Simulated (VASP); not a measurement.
# O on Cu(111): binding against coverage, part 4 of 9

Aim: adsorption energy and work function of O on Cu(111) from low coverage to a full layer.

VASP 6.6.1, plane waves and PAW; the level of theory is named at each step.

So far. Step 7 (The vacuum level with the adsorbate, coverage 1/1 …): The vacuum level lies 8.27 eV above the Fermi level at the upper face; the two faces differ by 3.44 eV, the step that the slab's dipole of 0.109 e·Å makes.

## Step 8: Relaxing the slab, cell 2 x 2, k-mesh 6×6×1

This step: PBE; plane waves and PAW (Cu) (VASP 6.6.1).

System of this step: Cu(111). The cell holds 16 atoms: 16 Cu. Cell: a = 5.142 Å, b = 5.142 Å, c = 21.298 Å, α = 90.0°, β = 90.0°, γ = 60.0°. It derives from Cu. 4 layers of fcc Cu, cut at this functional's lattice. Vacuum lies along c.

INCAR reads:

```
SYSTEM = Cu
PREC = Normal
ENCUT = 440
EDIFF = 1E-05
NELM = 120
ISMEAR = 1
SIGMA = 0.15
LREAL = Auto
ALGO = Fast
GGA = PE
NBANDS = 109
LASPH = .TRUE.
LORBIT = 11
LWAVE = .FALSE.
LCHARG = .FALSE.
KPAR = 4
NCORE = 2
IBRION = 2
NSW = 30
ISIF = 2
EDIFFG = -0.03
POTIM = 0.4
MAXMIX = 40
IDIPOL = 3
LDIPOL = .TRUE.
DIPOL = 0.5 0.5 0.5
```

POSCAR reads:

```
Cu
1.0
    5.1420389776      0.0000000000      0.0000000000
    2.5710194888      4.4531363819      0.0000000000
    0.0000000000      0.0000000000     21.2976858663
Cu
16
Selective dynamics
Direct
    0.0000000000      0.0000000000      0.3521509400  F F F
    0.5000000000      0.0000000000      0.3521509400  F F F
    0.0000000000      0.5000000000      0.3521509400  F F F
    0.5000000000      0.5000000000      0.3521509400  F F F
    0.1666666700      0.1666666700      0.4507169800  F F F
    0.6666666700      0.1666666700      0.4507169800  F F F
    0.1666666700      0.6666666700      0.4507169800  F F F
    0.6666666700      0.6666666700      0.4507169800  F F F
    0.8333333300      0.3333333300      0.5492830200  T T T
    0.3333333300      0.3333333300      0.5492830200  T T T
    0.8333333300      0.8333333300      0.5492830200  T T T
    0.3333333300      0.8333333300      0.5492830200  T T T
    0.0000000000      0.0000000000      0.6478490600  T T T
    0.5000000000      0.0000000000      0.6478490600  T T T
    0.0000000000      0.5000000000      0.6478490600  T T T
    0.5000000000      0.5000000000      0.6478490600  T T T
```

KPOINTS reads:

```
Automatic mesh
0
Gamma
6 6 1
0 0 0
```

Potentials, in the order of the species: Cu (PBE family, release 64).

Started as:

```bash
$ mpirun -np 8 vasp_std
```

What it wrote:

```text
[banner, memory and clock lines left out]
running    8 mpi-ranks, on    1 nodes
[...]
LDA part: xc-table for (Slater+PW92), standard interpolation
 POSCAR, INCAR and KPOINTS ok, starting setup
[...]
entering main loop
       N       E                     dE             d eps       ncg     rms          rms(c)
DAV:   1     0.158800805360E+04    0.15880E+04   -0.68232E+04  1526   0.185E+03
DAV:   2     0.141924798764E+03   -0.14461E+04   -0.13952E+04  1526   0.418E+02
DAV:   3    -0.580192932662E+02   -0.19994E+03   -0.18141E+03  1559   0.204E+02
DAV:   4    -0.685708729194E+02   -0.10552E+02   -0.10308E+02  1700   0.651E+01
[...]
RMM:  23    -0.559481974523E+02   -0.13166E-04   -0.23569E-06   867   0.117E-02    0.714E-04
RMM:  24    -0.559482117273E+02   -0.14275E-04   -0.86683E-07   863   0.482E-03    0.164E-03
RMM:  25    -0.559482134586E+02   -0.17313E-05   -0.53800E-07   845   0.541E-03
   1 F= -.55948213E+02 E0= -.55941449E+02  d E =-.559482E+02
[... from here on, the cycles between the ionic steps are left out ...]
   2 F= -.55949895E+02 E0= -.55943240E+02  d E =-.168165E-02
   3 F= -.55954088E+02 E0= -.55947754E+02  d E =-.587502E-02
   4 F= -.55959378E+02 E0= -.55953740E+02  d E =-.111648E-01
   5 F= -.55941309E+02 E0= -.55937595E+02  d E =0.690473E-02
   6 F= -.55956802E+02 E0= -.55951647E+02  d E =-.858833E-02
   7 F= -.55957187E+02 E0= -.55951908E+02  d E =-.897348E-02
   8 F= -.55958754E+02 E0= -.55953626E+02  d E =-.156712E-02
   9 F= -.55962016E+02 E0= -.55957402E+02  d E =-.482902E-02
  10 F= -.55962635E+02 E0= -.55958260E+02  d E =-.544762E-02
  11 F= -.55962556E+02 E0= -.55958123E+02  d E =-.536893E-02
  12 F= -.55962617E+02 E0= -.55958224E+02  d E =-.542979E-02
  13 F= -.55963539E+02 E0= -.55959013E+02  d E =-.922202E-03
 trial-energy change:   -0.000922  1 .order   -0.000912   -0.001266   -0.000558
 step:   2.2484(harm=  2.2484)  dis= 0.00717  next Energy=   -55.963749 (dE=-0.113E-02)
 reached required accuracy - stopping structural energy minimisation
```

Elapsed: 4.3 min, on 8 MPI ranks of AMD EPYC 7R43, shared host; peak memory 2.2 GiB; 34 min of CPU time.

From OUTCAR (step 8):

```text
  Total       -4.8632449     -4.8632449     -1.8957951      0.0000000      0.0000000      0.0000000
  in kB      -15.9772837    -15.9772837     -6.2282811      0.0000000      0.0000000      0.0000000
  external PRESSURE =     -12.7276162 kB  Pullay stress =       0.0000000 kB

 POSITION                                       TOTAL-FORCE (eV/Angst)
 -----------------------------------------------------------------------------------
      0.00000      0.00000      7.50000        -0.000000      0.000000      0.104504
      2.57102      0.00000      7.50000         0.000000      0.000000      0.104504
      1.28551      2.22657      7.50000        -0.000000      0.000000      0.104504
      3.85653      2.22657      7.50000         0.000000     -0.000000      0.104504
      1.28551      0.74219      9.59923         0.000000     -0.000000     -0.097829
      3.85653      0.74219      9.59923         0.000000     -0.000000     -0.097829
      2.57102      2.96876      9.59923         0.000000     -0.000000     -0.097829
      5.14204      2.96876      9.59923         0.000000     -0.000000     -0.097829
      5.14204      1.48438     11.66838         0.000000     -0.000000     -0.029823
      2.57102      1.48438     11.66838         0.000000     -0.000000     -0.029823
      6.42755      3.71095     11.66838         0.000000     -0.000000     -0.029823
      3.85653      3.71095     11.66838        -0.000000      0.000000     -0.029823
      0.00000      0.00000     13.73117        -0.000000     -0.000000      0.023148
      5.14204      4.45314     13.73117        -0.000000     -0.000000      0.023148
      6.42755      2.22657     13.73117        -0.000000     -0.000000      0.023148
      3.85653      2.22657     13.73117        -0.000000      0.000000      0.023148
 -----------------------------------------------------------------------------------
    total drift:                               -0.000017     -0.000010     -0.032421

  FREE ENERGIE OF THE ION-ELECTRON SYSTEM (eV)
  ---------------------------------------------------
  free  energy   TOTEN  =       -55.9635389305 eV

  energy  without entropy=      -55.9499613516  energy(sigma->0) =      -55.95901307

[... 1 part as in an earlier step ...]

[... 3 further parts left out ...]
[key lines of the parts left out:]
E-fermi :   0.0240
```

The steps of the relaxation:

| step | energy less that of the first step (eV) | largest force (eV/Å) |
| --- | --- | --- |
| 1 | 0.0000 | 0.1064 |
| 2 | -0.0017 | 0.0882 |
| 3 | -0.0059 | 0.0629 |
| 4 | -0.0112 | 0.1120 |
| 5 | 0.0069 | 0.2744 |
| 6 | -0.0086 | 0.1488 |
| 7 | -0.0090 | 0.1371 |
| 8 | -0.0105 | 0.1242 |
| 9 | -0.0138 | 0.0798 |
| 10 | -0.0144 | 0.0603 |
| 11 | -0.0143 | 0.0704 |
| 12 | -0.0144 | 0.0581 |
| 13 | -0.0153 | 0.0298 |

The atoms that moved most (Å):

| atom | dx | dy | dz | length |
| --- | --- | --- | --- | --- |
| Cu13 | 0.000 | 0.000 | -0.067 | 0.067 |
| Cu14 | 0.000 | 0.000 | -0.067 | 0.067 |
| Cu15 | 0.000 | 0.000 | -0.067 | 0.067 |
| Cu16 | 0.000 | 0.000 | -0.067 | 0.067 |
| Cu9 | 0.000 | 0.000 | -0.030 | 0.030 |
| Cu10 | 0.000 | 0.000 | -0.030 | 0.030 |
| Cu11 | 0.000 | 0.000 | -0.030 | 0.030 |
| Cu12 | 0.000 | 0.000 | -0.030 | 0.030 |

The relaxed structure:

```cif
data_structure
_symmetry_space_group_name_H-M 'P 1'
_symmetry_Int_Tables_number 1
_cell_length_a 5.1420
_cell_length_b 5.1420
_cell_length_c 21.2977
_cell_angle_alpha 90.000
_cell_angle_beta 90.000
_cell_angle_gamma 60.000
_cell_volume 487.68
loop_
_atom_site_label
_atom_site_type_symbol
_atom_site_fract_x
_atom_site_fract_y
_atom_site_fract_z
_atom_site_occupancy
Cu1 Cu 0.00000 0.00000 0.35215 1
Cu2 Cu 0.50000 0.00000 0.35215 1
Cu3 Cu 0.00000 0.50000 0.35215 1
Cu4 Cu 0.50000 0.50000 0.35215 1
Cu5 Cu 0.16667 0.16667 0.45072 1
Cu6 Cu 0.66667 0.16667 0.45072 1
Cu7 Cu 0.16667 0.66667 0.45072 1
Cu8 Cu 0.66667 0.66667 0.45072 1
Cu9 Cu 0.83333 0.33333 0.54787 1
Cu10 Cu 0.33333 0.33333 0.54787 1
Cu11 Cu 0.83333 0.83333 0.54787 1
Cu12 Cu 0.33333 0.83333 0.54787 1
Cu13 Cu 0.00000 0.00000 0.64473 1
Cu14 Cu 0.50000 0.00000 0.64473 1
Cu15 Cu 0.00000 0.50000 0.64473 1
Cu16 Cu 0.50000 0.50000 0.64473 1
```

The run ended after 13 ionic steps, 0.015 eV below its first step, once the forces on the free atoms met EDIFFG = -0.03.

## Step 9: The vacuum level, cell 2 x 2, k-mesh 6×6×1

INCAR reads:

```
SYSTEM = Cu
PREC = Normal
ENCUT = 440
EDIFF = 1E-06
NELM = 120
ISMEAR = 1
SIGMA = 0.15
LREAL = Auto
ALGO = Fast
GGA = PE
NBANDS = 109
LASPH = .TRUE.
LORBIT = 11
LWAVE = .FALSE.
LCHARG = .FALSE.
KPAR = 4
NCORE = 2
IDIPOL = 3
LDIPOL = .TRUE.
DIPOL = 0.5 0.5 0.499
LVHAR = .TRUE.
LVACPOTAV = .TRUE.
```

POSCAR reads:

```
Cu
1.0
    5.1420389776      0.0000000000      0.0000000000
    2.5710194888      4.4531363819      0.0000000000
    0.0000000000      0.0000000000     21.2976858663
Cu
16
Selective dynamics
Direct
    0.0000000000      0.0000000000      0.3521509400  F F F
    0.5000000000      0.0000000000      0.3521509400  F F F
    0.0000000000      0.5000000000      0.3521509400  F F F
    0.5000000000      0.5000000000      0.3521509400  F F F
    0.1666666700      0.1666666700      0.4507169800  F F F
    0.6666666700      0.1666666700      0.4507169800  F F F
    0.1666666700      0.6666666700      0.4507169800  F F F
    0.6666666700      0.6666666700      0.4507169800  F F F
    0.8333333300      0.3333333300      0.5478707007  T T T
    0.3333333300      0.3333333300      0.5478707007  T T T
    0.8333333300      0.8333333300      0.5478707007  T T T
    0.3333333300      0.8333333300      0.5478707007  T T T
    0.0000000000      0.0000000000      0.6447259439  T T T
    0.5000000000      0.0000000000      0.6447259439  T T T
    0.0000000000      0.5000000000      0.6447259439  T T T
    0.5000000000      0.5000000000      0.6447259439  T T T
```

KPOINTS is that of step 8.

Started as:

```bash
$ mpirun -np 8 vasp_std
```

What it wrote:

```text
[... set-up lines as in an earlier step ...]
 entering main loop
       N       E                     dE             d eps       ncg     rms          rms(c)
DAV:   1     0.159154336756E+04    0.15915E+04   -0.68271E+04  1526   0.185E+03
DAV:   2     0.143335604185E+03   -0.14482E+04   -0.13971E+04  1526   0.419E+02
DAV:   3    -0.582333457492E+02   -0.20157E+03   -0.18422E+03  1544   0.205E+02
DAV:   4    -0.686203253781E+02   -0.10387E+02   -0.10136E+02  1700   0.647E+01
[...]
RMM:  24    -0.559635382770E+02   -0.12074E-04   -0.73242E-07  1051   0.412E-03    0.116E-03
RMM:  25    -0.559635393044E+02   -0.10274E-05   -0.17547E-07   973   0.299E-03    0.216E-04
RMM:  26    -0.559635396959E+02   -0.39157E-06   -0.55318E-08   918   0.124E-03
 [... a notice as in an earlier step ...]

   1 F= -.55963540E+02 E0= -.55959006E+02  d E =-.136012E-01
```

It took 54 s on 8 MPI ranks; peak memory 1.9 GiB; 7 min of CPU time.

OUTCAR, selected parts (step 9):

```text
  Total       -4.7515187     -4.7515187     -1.7852794      0.0000000      0.0000000      0.0000000
  in kB      -15.6102282    -15.6102282     -5.8652022      0.0000000      0.0000000      0.0000000
  external PRESSURE =     -12.3618862 kB  Pullay stress =       0.0000000 kB

 POSITION                                       TOTAL-FORCE (eV/Angst)
 -----------------------------------------------------------------------------------
      0.00000      0.00000      7.50000         0.000000     -0.000000      0.103716
      2.57102      0.00000      7.50000         0.000000      0.000000      0.103716
      1.28551      2.22657      7.50000        -0.000000     -0.000000      0.103716
      3.85653      2.22657      7.50000         0.000000      0.000000      0.103716
      1.28551      0.74219      9.59923         0.000000     -0.000000     -0.098645
      3.85653      0.74219      9.59923        -0.000000     -0.000000     -0.098645
      2.57102      2.96876      9.59923        -0.000000     -0.000000     -0.098645
      5.14204      2.96876      9.59923        -0.000000     -0.000000     -0.098645
      5.14204      1.48438     11.66838         0.000000     -0.000000     -0.034497
      2.57102      1.48438     11.66838         0.000000      0.000000     -0.034497
      6.42755      3.71095     11.66838         0.000000      0.000000     -0.034497
      3.85653      3.71095     11.66838         0.000000      0.000000     -0.034497
      0.00000      0.00000     13.73117        -0.000000     -0.000000      0.029426
      2.57102      0.00000     13.73117        -0.000000      0.000000      0.029426
      1.28551      2.22657     13.73117        -0.000000     -0.000000      0.029426
      3.85653      2.22657     13.73117        -0.000000     -0.000000      0.029426
 -----------------------------------------------------------------------------------
    total drift:                               -0.000017     -0.000010     -0.018890

  FREE ENERGIE OF THE ION-ELECTRON SYSTEM (eV)
  ---------------------------------------------------
  free  energy   TOTEN  =       -55.9635396959 eV

  energy  without entropy=      -55.9499385242  energy(sigma->0) =      -55.95900597

[... 2 parts as in an earlier step ...]

[... 1 further part left out ...]
[key lines of the parts left out:]
E-fermi :   0.0242
```

Zero at the Fermi level. Table of planar average of the electrostatic potential by height:

| height (Å) | planar average of the electrostatic potential (eV) |
| --- | --- |
| 0.0 | 4.79 |
| 0.5 | 4.80 |
| 1.0 | 4.80 |
| 1.5 | 4.80 |
| 2.0 | 4.80 |
| 2.5 | 4.80 |
| 3.0 | 4.80 |
| 3.5 | 4.80 |
| 4.0 | 4.79 |
| 4.5 | 4.78 |
| 5.0 | 4.73 |
| 5.5 | 4.55 |
| 6.0 | 3.92 |
| 6.5 | 1.78 |
| 7.0 | -7.91 |
| 7.5 | -14.7 |
| 8.0 | -7.95 |
| 8.5 | 0.475 |
| 9.0 | -5.84 |
| 9.5 | -14.5 |
| 10.0 | -10.2 |
| 10.5 | -0.313 |
| 11.0 | -4.27 |
| 11.5 | -13.9 |
| 12.0 | -11.6 |
| 12.5 | -1.28 |
| 13.0 | -2.93 |
| 13.5 | -13.1 |
| 14.0 | -12.5 |
| 14.5 | -1.74 |
| 15.0 | 3.18 |
| 15.5 | 4.34 |
| 16.0 | 4.66 |
| 16.5 | 4.75 |
| 17.0 | 4.77 |
| 17.5 | 4.78 |
| 18.0 | 4.78 |
| 18.5 | 4.78 |
| 19.0 | 4.78 |
| 19.5 | 4.78 |
| 20.0 | 4.78 |
| 20.5 | 4.78 |
| 21.0 | 4.78 |

The vacuum level lies 4.78 eV above the Fermi level at the upper face; both faces agree, as the slab has next to no dipole.

The program found no field-free point at its default tolerance, but its printed level agrees with the flat part of the planar average.

[end of part 4 of 9]

[Lines on the potential files, build, host, timing and source positions are cut from VASP's logs without a mark.]

[Logs are printed without paths, hosts, clocks, repeated set-up lines and the standing remarks that a program may print on its own settings, such as how far it seeks lower states.]

[Hosts, paths, dates, database ids (printed as entryN), source tags and the programs' standing remarks are cut or masked in the printed files.]

[Runs that stopped without an error message from VASP are left out.]

[In band tables of VASP the shares of atoms and orbitals are scaled to a sum of 1 inside the atoms' spheres.]
